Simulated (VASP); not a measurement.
VASP runs on Ca2As (space group I4/mmm) share one base input (LDA (Ceperley-Alder, Perdew-Zunger), plane waves, VASP's LDA PAW potentials (set 64)) and change the settings named in each case.

### INCAR
```
SYSTEM = Ca2As
PREC = Accurate
ENCUT = 300
EDIFF = 1E-6
NELM = 100
ALGO = Normal
LREAL = .FALSE.
LASPH = .TRUE.
ISMEAR = 0
SIGMA = 0.136
LMAXMIX = 4
LWAVE = .FALSE.
LCHARG = .FALSE.
ISIF = 2
```

### POSCAR
```
Ca2As
1.0
 -2.2811550000   2.2811550000   7.9037650000
  2.2811550000  -2.2811550000   7.9037650000
  2.2811550000   2.2811550000  -7.9037650000
Ca As
4 2
Cartesian
  2.2811550000   0.0000000000   0.0000000000
  0.0000000000   2.2811550000   0.0000000000
  0.0000000000  -0.0000000000   5.0708975487
 -0.0000000000   0.0000000000  10.7366324513
  0.0000000000  -0.0000000000   2.1223189778
  0.0000000000  -0.0000000000  13.6852110222
```

### KPOINTS
```
Automatic mesh
0
Gamma
5 5 5
0 0 0
```

POTCAR, in this order: Ca_sv As (LDA.64 set). Program: vasp_std.

### Question
The input is changed, and against the base run the pressure rises by 0.01 GPa; the largest force hardly moves. Which change was made?
A) GGA_COMPAT = .FALSE., LNONCOLLINEAR = .TRUE., LSORBIT = .TRUE., MAGMOM = 0.0 0.0 0.0 0.0 0.0 0.0 0.0 0.0 0.0 0.0 0.0 0.0 0.0 0.0 0.0 0.0 0.0 0.0, program vasp_ncl
B) GGA = PS, POTCAR Ca_sv As (PBE.64 set)
C) KPOINTS 6×6×6 Γ-centred mesh

### Answer
A, GGA_COMPAT = .FALSE., LNONCOLLINEAR = .TRUE., LSORBIT = .TRUE., MAGMOM = 0.0 0.0 0.0 0.0 0.0 0.0 0.0 0.0 0.0 0.0 0.0 0.0 0.0 0.0 0.0 0.0 0.0 0.0, program vasp_ncl

At this cut-off the stress carries a Pulay error, which pulls relaxed volumes low.

The structure comes from a computed database's Ca2As entry (I4/mmm); how it stands against other phases isn't given here. The cell was not relaxed at this level.
